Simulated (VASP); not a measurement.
A convergence study with VASP on NaF (rock salt): a few settings are varied, all else stays as given below, so the limit is that of these other settings. The cell's lengths are 1 % over those of the tabulated start and one atom is moved, so it is off equilibrium.

```
NaF
1.0
    0.00000     2.33815     2.33815
    2.33815     0.00000     2.33815
    2.33815     2.33815     0.00000
Na F
1 1
Direct
  0.00000   0.00000   0.00000
  0.48704   0.51296   0.51296
```

Level of theory: PBE GGA, VASP's PBE PAW potentials (set 64) (plane waves; VASP). The last row used: 700 eV cut-off, 8×8×8 Γ-centred mesh, Gaussian smearing of 0.050 eV, potentials Na_pv F.

```tsv
setting	E (eV/atom)	pressure (GPa)	electronic steps
ALGO = Normal, EDIFF = 1E-2	-4.2837	2.65	8
ALGO = Normal, EDIFF = 1E-3	-4.2842	-1.36	9
ALGO = Normal, EDIFF = 1E-4	-4.2842	0.14	10
ALGO = Normal, EDIFF = 1E-5	-4.2842	0.56	11
ALGO = Normal, EDIFF = 1E-6	-4.2842	0.55	12
ALGO = Normal, EDIFF = 1E-7	-4.2842	0.57	13
ALGO = Normal, EDIFF = 1E-8	-4.2842	0.57	14
ALGO = Normal, EDIFF = 1E-9	-4.2842	0.57	16
ALGO = Fast, EDIFF = 1E-2	-4.2849	9.02	8
ALGO = Fast, EDIFF = 1E-3	-4.2841	4.20	10
ALGO = Fast, EDIFF = 1E-4	-4.2842	-0.04	13
ALGO = Fast, EDIFF = 1E-5	-4.2842	0.47	14
ALGO = Fast, EDIFF = 1E-6	-4.2842	0.51	15
ALGO = Fast, EDIFF = 1E-7	-4.2842	0.50	16
ALGO = Fast, EDIFF = 1E-8	-4.2842	0.57	19
ALGO = Fast, EDIFF = 1E-9	-4.2842	0.57	20
ALGO = All, EDIFF = 1E-2	-4.2840	1.05	11
ALGO = All, EDIFF = 1E-3	-4.2841	0.51	12
ALGO = All, EDIFF = 1E-4	-4.2841	0.59	13
ALGO = All, EDIFF = 1E-5	-4.2842	0.61	14
ALGO = All, EDIFF = 1E-6	-4.2842	0.56	16
ALGO = All, EDIFF = 1E-7	-4.2842	0.58	17
ALGO = All, EDIFF = 1E-8	-4.2842	0.57	19
ALGO = All, EDIFF = 1E-9	-4.2842	0.57	19
```

Left out are rungs that failed or repeat a setting and relaxations that didn't move; long series are thinned to 24 rows.

The compound is NaF in the rock salt structure. The cell was not relaxed at this level, it is distorted from the ideal structure.
